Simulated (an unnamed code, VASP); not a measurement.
**Cross-check of BeTe between VASP and the unnamed code**

Wanted: the spread between two codes on one cell, functional and k mesh. The cell is generated by rule, not measured, and may not be a known phase. Of the first pair: The structure shown is the start of the unnamed-code relaxation below; VASP solves that cell, so the two are compared at the walk's first step.

Calculated with the unnamed code; plane waves, with VASP 6.6.1 beside it; LDA.

## 1. Starting point

It takes space group R3m (No. 160, trigonal). Conventional cell: a = 3.854 Å, b = 3.854 Å, c = 10.058 Å, α = 90.00°, β = 90.00°, γ = 120.00°. Nearest to Be lie 4 Te at 2.38 to 2.51 Å. Nearest to Te lie 4 Be at 2.38 to 2.51 Å. Farther neighbours and most contacts between anions are not listed.

## 2. The unnamed code: relaxation, LDA

The unnamed code runs on its default PAW (the set named soft_2) files.

The two programs are compared at the cell with which this relaxation starts, whose forces are those of its first step.

input.yaml

```yaml
crystal:
  lattice:
    - [3.854, 0.0, 0.0]
    - [-1.927, 3.3376619062, 0.0]
    - [0.0, 0.0, 10.0575594423]
  atoms:
    - { symbol: Be, position: [0.0, 0.0, 0.0] }
    - { symbol: Te, position: [0.0, 0.0, 0.25] }
    - { symbol: Be, position: [0.3333333333, 0.6666666667, 0.3333333333] }
    - { symbol: Te, position: [0.3333333333, 0.6666666667, 0.5833333333] }
    - { symbol: Be, position: [0.6666666667, 0.3333333333, 0.6666666667] }
    - { symbol: Te, position: [0.6666666667, 0.3333333333, 0.9166666667] }
kpoints:
  mp_grid: { grid: [8, 8, 4] }
scf:
  occupations: { method: fixed }
  max_iter: 120
hamiltonian:
  xc: lda
output: {}
relax:
  f_tol: 0.01
  max_steps: 40
  cell: { fix: [a, b, angles] }
```

Started as:

```bash
$ dft run input.yaml --threads 4 --pin off --max-ram 10240MiB --backend cpu --events-out ev --progress --plain --runs-dir out
```

Numbers of over 12 decimals in the logs are rounded to 6 here.

The log of the run:

```text
Engine: dft, x86_64-unknown-linux-gnu
Pseudopotentials: kind: paw
Pseudopotential: Be, paw, valence charge 2, recommended cutoff 420 eV (normal), Be.paw
Pseudopotential: Te, paw, valence charge 16, recommended cutoff 420 eV (normal), Te.paw
Functional definition: SPW92
  exchange = slater_x
  correlation = pw_c
Crystal: 6 atoms, lattice volume = 129.374 Å³
Basis set: ecut = 420 eV, 2517 PW (Γ)
Bands: 33, of which v1, the nominal top of the filled ones, is band 27 counted from 1 (26 counted from 0)
Symmetry: 18 space group operations
Space group: R3m (ITA 160), of the structure as read, at distance tolerance 5.1e-5 Å
k-points: 35 of 256 (time reversal used)
Non-local potential: Be, projectors of the file, l = 0: 2, l = 1: 2, l = 2: 1
Non-local potential: Te, projectors of the file, l = 0: 2, l = 1: 2, l = 2: 2, l = 3: 2
PAW form: soft (Blöchl's): semilocal exchange-correlation on the pseudo side does not see the compensation charge
PAW frozen core: Be, regenerated for the run's functional, and the local potential with it (the file was generated under x = pbe(κ = 0.804, μ = 0.219515), c = pbe(β = 0.066725))
PAW frozen core: Te, regenerated for the run's functional, and the local potential with it (the file was generated under x = pbe(κ = 0.804, μ = 0.219515), c = pbe(β = 0.066725))
PAW one-centre angular grid: Be, 110 points (default); XC on 64 Gauss nodes
PAW one-centre angular grid: Te, 590 points (default); XC on 64 Gauss nodes
Initial density: superposition of atomic densities (neutral atoms: chi_scale 0, normalization atom), corrected by the library's trained network
Initial wavefunctions: pseudopotential atomic-orbital guess
Functional: x = slater, c = lda
SCF iter   1: F=—  HF=-20748.327924 eV  |F-HF|=—  |Δ(HF+E_count)|=         —  Δρ=4.86e-3  dr2=2.28e-2  ethr=1.77e-3  ⟨swp⟩=5.5  Hψ=4652  notcnv=0  defer=105
preconditioner: auto → Resta (q_TF=auto, 2.359 Å⁻¹)  ε∞=4.1  [insulator: Δε(μ)=1.674 eV  Ē_g=9.081 eV  n_scr=36 (ndim 8)  ℏωp=16.0 eV  f_vac=0.009  ε∞_Penn≈4.1]
SCF iter   2: F=—  HF=-20748.320210 eV  |F-HF|=—  |Δ(HF+E_count)|=   7.71e-3  Δρ=2.34e-3  dr2=3.80e-3  ethr=4.23e-5  ⟨swp⟩=2.2  Hψ=1747  notcnv=0  defer=134
SCF iter   3: F=—  HF=-20748.318961 eV  |F-HF|=—  |Δ(HF+E_count)|=   1.25e-3  Δρ=3.73e-4  dr2=2.09e-4  ethr=7.04e-6  ⟨swp⟩=2.0  Hψ=2115  notcnv=0  defer=100
automatic band count: iteration 3 solves 32 bands in place of 33: the levels show a gap, and the empty bands left out lie too high to hold charge; the band table lists the bands solved (type scf.n_extra_bands for more)
SCF iter   4: F=—  HF=-20748.318899 eV  |F-HF|=—  |Δ(HF+E_count)|=   6.27e-5  Δρ=1.68e-4  dr2=3.46e-5  ethr=3.87e-7  ⟨swp⟩=3.0  Hψ=2128  notcnv=0  defer=69
SCF iter   5: F=—  HF=-20748.318896 eV  |F-HF|=—  |Δ(HF+E_count)|=   2.44e-6  Δρ=3.13e-5  dr2=2.20e-6  ethr=6.40e-8  ⟨swp⟩=2.0  Hψ=2011  notcnv=0  defer=39
SCF iter   6: F=-20748.318896 eV  HF=-20748.318896 eV  |F-HF|=6.70e-9  |Δ(HF+E_count)|=   4.50e-7  Δρ=5.71e-6  dr2=4.67e-8  ethr=1.85e-10  ⟨swp⟩=3.5  Hψ=4693  notcnv=0
SCF 1 converged in 6 iterations: F = -20748.318896 eV  dr2 = 4.67e-8
  greatest PAW one-centre occupation: 0.999 electrons in one spin orbital (limit 2), on the Te atom at site 5 (counted from 0), in its partial waves of l = 2
relax step   1: F+E_penalty+E_count = -20748.31889592 eV  Δ(F+E_penalty+E_count) = +0.000e0 eV  max|allowed force component| = 2.695e-1 eV/Å  Δτ_max = 0.0000 Å  P = -0.026 GPa  Ω = 129.374 Å³  fix = [a, b, alpha, beta, gamma]  reactions: a +2.549, b +2.549 GPa  (6 SCF iters, dr2 threshold 1.00e-7 eV, accepted)
[...]
relax step   2: F+E_penalty+E_count = -20748.39984259 eV  Δ(F+E_penalty+E_count) = -8.095e-2 eV  max|allowed force component| = 1.040e-1 eV/Å  Δτ_max = 0.0133 Å  P = +3.001 GPa  Ω = 123.095 Å³  energy of the carried Pulay correction = +1.232e-3 eV  fix = [a, b, alpha, beta, gamma]  reactions: a +3.342, b +3.342 GPa  (6 SCF iters, dr2 threshold 6.00e-7 eV, accepted)
[...]
relax step   3: F+E_penalty+E_count = -20748.41078352 eV  Δ(F+E_penalty+E_count) = -1.094e-2 eV  max|allowed force component| = 3.408e-2 eV/Å  Δτ_max = 0.0024 Å  P = +1.857 GPa  Ω = 125.092 Å³  energy of the carried Pulay correction = +8.335e-4 eV  fix = [a, b, alpha, beta, gamma]  reactions: a +3.031, b +3.031 GPa  (5 SCF iters, dr2 threshold 6.00e-7 eV, accepted)
[...]
relax step   4: F+E_penalty+E_count = -20748.41151369 eV  Δ(F+E_penalty+E_count) = -7.302e-4 eV  max|allowed force component| = 8.164e-4 eV/Å  Δτ_max = 0.0014 Å  P = +2.034 GPa  Ω = 124.755 Å³  energy of the carried Pulay correction = +9.003e-4 eV  fix = [a, b, alpha, beta, gamma]  reactions: a +3.055, b +3.055 GPa  (4 SCF iters, dr2 threshold 6.00e-7 eV, accepted)
[...]
relax step   5: F+E_penalty+E_count = -20748.41068699 eV  Δ(F+E_penalty+E_count) = +8.267e-4 eV  max|allowed force component| = 8.096e-4 eV/Å  Δτ_max = 0.0000 Å  P = +2.031 GPa  Ω = 124.755 Å³  fix = [a, b, alpha, beta, gamma]  reactions: a +3.054, b +3.054 GPa  stress off target by 1.39e-2 GPa on what of the cell is left free  SCF on the basis re-selected at this cell (its energy is not comparable with the rows above)  (5 SCF iters)
basis re-selected at this cell: Δ(F+E_penalty+E_count) = +8.267e-4 eV, ΔP = -0.003 GPa vs the last step (what re-selecting the basis moved, of the pressure what is left beyond the Pulay correction that the steps carried, after the strain that the cell walked since its last selection, with what the two solves' SCF thresholds leave and, on support functions, any second-order correction that the steps lacked; it is no m [...]
SCF converged after 5 iterations
Free energy (F): -20748.410687 eV
Harris-Foulkes:  -20748.410687 eV  (|F-HF|=3.64e-12)
Internal energy: -20748.410687 eV  (E = F + TS)
E sigma→0 (E₀):  -20748.410687 eV
Fermi energy:    8.223662 eV
--- Per-component energies (eV) ---
  E_band       = -772.963660
  E_kinetic    = 609.368206
  E_local      = -3950.253077  (includes V_loc(G=0)·N_el)
  E_nonlocal   = -897.420630
  E_hartree    = 2500.454185
  E_xc         = -431.220897
  E_vxc        = -378.441899  (∫ρ·V_xc dr)
  E_paw        = -13698.430275  (= ΣΔE_a)
  E_vpaw       = -1157.123781  (= ΣTr[D̂ρ^β])
  E_aug_tail   = -0.000658  (compensation charges beyond the density's cutoff)
  E_ewald      = -4883.034385
  E_core_change = 2.126845  (= ΣΔE_core)
  E_smearing   = -0.000000  (= −TS)
  E_closure    = -0.000000  (closes the sum)
  Σ components = -20748.410687   (vs F -20748.410687, Δ=0.00e0)
--- Forces (eV/Å), atoms counted from 1 ---
  atom   1  Be    -0.00000000     0.00000000    -0.00080844
  atom   2  Te     0.00000000     0.00000000     0.00081068
  atom   3  Be     0.00000000     0.00000000    -0.00080844
  atom   4  Te     0.00000000     0.00000000     0.00081068
  atom   5  Be     0.00000000     0.00000000    -0.00080844
  atom   6  Te    -0.00000000     0.00000000     0.00081068
  max |Σ_I F_I| component: 6.71e-6 eV/Å
--- Stress (GPa, compression-positive) ---
        3.053666      -0.000000       0.000000
       -0.000000       3.053666       0.000000
        0.000000       0.000000      -0.013916
  P = ⅓ Tr σ = 2.0311 GPa (20.311 kbar)
--- Relaxed structure (4 steps of the walk, 4 accepted, 1 SCFs on fresh bases) ---
  F+E_penalty+E_count = -20748.41068699 eV   max|allowed force component| = 8.096e-4 eV/Å   (the final SCF, on the basis selected at the relaxed cell)
  cell:  # Å, volume = 124.7549 Å³
    - [3.854000, 0, 0]
    - [-1.927000, 3.337662, 0]
    - [0, 0, 9.698479]
  atoms:
    - { symbol: Be, position: [4.078696226425951e-19, 0, 0.00121916] }
    - { symbol: Te, position: [-4.078696226425951e-19, 0, 0.248781] }
    - { symbol: Be, position: [0.333333, 0.666667, 0.334552] }
    - { symbol: Te, position: [0.333333, 0.666667, 0.582114] }
    - { symbol: Be, position: [0.666667, 0.333333, 0.667886] }
    - { symbol: Te, position: [0.666667, 0.333333, 0.915448] }
```

It took 5.9 s on 4 threads of Intel Xeon 6975P-C (Granite Rapids), shared host; peak memory 0.48 GiB.

## 3. VASP: single point, LDA, start cell, pair 1

The same cell, functional (in two slightly different forms) and mesh now go to VASP, with its own data sets.

Lines of VASP's logs that name or quote its potential files are left out.

INCAR

```
PREC     = Accurate       # precision mode
ENCUT    = 520            # plane-wave cutoff, eV
EDIFF    = 1E-6           # SCF threshold, eV
ISMEAR   = 0              # smearing method
SIGMA    = 0.01           # smearing width, eV
LREAL    = F              # projectors in reciprocal space
LASPH    = T              # aspherical terms in the spheres
NELM     = 100            # most SCF steps
ALGO     = Normal         # electronic algorithm
ISIF     = 2              # what is computed and relaxed
LWAVE    = F              # write WAVECAR
LCHARG   = F              # write CHGCAR
GGA      = CA             # functional
NBANDS   = 21             # bands
```

POSCAR

```
BeTe
1.0
    3.8540000000      0.0000000000      0.0000000000
   -1.9270000000      3.3376619062      0.0000000000
    0.0000000000      0.0000000000     10.0575594423
Be Te
3 3
Direct
    0.0000000000      0.0000000000      0.0000000000
    0.3333333333      0.6666666667      0.3333333333
    0.6666666667      0.3333333333      0.6666666667
    0.0000000000      0.0000000000      0.2500000000
    0.3333333333      0.6666666667      0.5833333333
    0.6666666667      0.3333333333      0.9166666667
```

KPOINTS

```
Automatic mesh
0
Gamma
  8 8 4
```

Potentials, in the order of the species: Be and Te (LDA family, release 64).

Started as:

```bash
$ mpirun -np 1 vasp_std > vasp.out
```

The log of the run:

```text
[banner, memory and clock lines left out]
POSCAR found type information on POSCAR BeTe
 POSCAR found :  2 types and       6 ions
 LDA part: xc-table for (Slater(with rela. corr.)+CA(PZ))
 , standard interpolation
 POSCAR, INCAR and KPOINTS ok, starting setup
 FFT: planning ... GRIDC
 FFT: planning ... GRID_SOFT
 FFT: planning ... GRID
 WAVECAR not read
 entering main loop
N       E                     dE             d eps       ncg     rms          rms(c)
DAV:   1     0.821213501652E+02    0.82121E+02   -0.91112E+03  1470   0.936E+02
DAV:   2    -0.199090322239E+02   -0.10203E+03   -0.96770E+02  1871   0.143E+02
DAV:   3    -0.265703306836E+02   -0.66613E+01   -0.66260E+01  1821   0.385E+01
DAV:   4    -0.266958277371E+02   -0.12550E+00   -0.12540E+00  2084   0.586E+00
DAV:   5    -0.266984312096E+02   -0.26035E-02   -0.26034E-02  1911   0.775E-01    0.786E+00
DAV:   6    -0.262079086591E+02    0.49052E+00   -0.38080E-01  1690   0.246E+00    0.458E+00
DAV:   7    -0.260474563402E+02    0.16045E+00   -0.41769E-01  1810   0.262E+00    0.585E-01
DAV:   8    -0.260439936407E+02    0.34627E-02   -0.21656E-02  1744   0.744E-01    0.302E-01
DAV:   9    -0.260440224907E+02   -0.28850E-04   -0.91180E-04  1891   0.157E-01    0.121E-01
DAV:  10    -0.260440425672E+02   -0.20077E-04   -0.13586E-04  1862   0.540E-02    0.232E-02
DAV:  11    -0.260440507520E+02   -0.81848E-05   -0.11007E-05  1858   0.166E-02    0.176E-02
DAV:  12    -0.260440504697E+02    0.28230E-06   -0.20965E-06  1421   0.611E-03
   1 F= -.26044050E+02 E0= -.26044050E+02  d E =-.628250E-30
```

Hardware: 1 MPI rank of an x86-64 processor (model not recorded), shared host.

[end of part 1 of 2]

[Lines on the potential files, build, host, timing and source positions are cut from VASP's logs without a mark.]

[Logs are printed without paths, hosts, clocks, repeated set-up lines and the standing remarks that a program may print on its own settings, such as how far it seeks lower states.]

[Hosts, paths, dates, database ids (printed as entryN), source tags and the programs' standing remarks are cut or masked in the printed files.]

[VASP runs that did not converge can be left out without a line of their own.]
